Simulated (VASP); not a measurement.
Data:

```
Al3Ni2Pr
1.0
    5.31837     0.00000     0.00000
   -2.65919     4.60585     0.00000
    0.00000     0.00000     3.99670
Pr Al Ni
1 3 2
Direct
  0.00000   0.00000   0.00000
  0.50000   0.00000   0.50000
  0.50000   0.50000   0.50000
  0.00000   0.50000   0.50000
  0.66667   0.33333   0.00000
  0.33333   0.66667   0.00000
```

The numbers are results of PBEsol GGA, VASP's PBE PAW potentials (set 64) (plane waves; VASP), not measurements. Settings: 300 eV cut-off, 5×5×6 Γ-centred mesh, Gaussian smearing of 0.10 eV, potentials Pr Al Ni.

At this cut-off the stress carries a Pulay error, which pulls relaxed volumes low. The run has a spin-polarised start, with the Pr 4f electrons in the valence and neither a Hubbard U nor spin–orbit coupling. Plain GGAs describe such localised 4f states poorly, and the moments are spin only, without the large orbital part that Pr has.

What does the run give for the cell moment, energy per atom (σ→0), pressure, band gap (on the k-mesh) with the smallest direct gap where there is one?

The band gap (on the k-mesh) is none (metal, semimetal or under 0.01 eV) and the cell moment is 1.96 μB. The energy per atom (σ→0) is -5.673 eV/atom. The pressure is -3.37 GPa.

Give the moment on each site (PAW-sphere projection).

```
site  moment (μB)
----  -----------
Pr1          1.84
Al2         -0.01
Al3         -0.01
Al4         -0.01
Ni5         -0.07
Ni6         -0.07
```

The absolute energy has meaning only against runs of the same code, potentials and settings.

The structure comes from a computed database's PrAl3Ni2 entry (P6/mmm); how it stands against other phases isn't given here. The cell was not relaxed at this level.
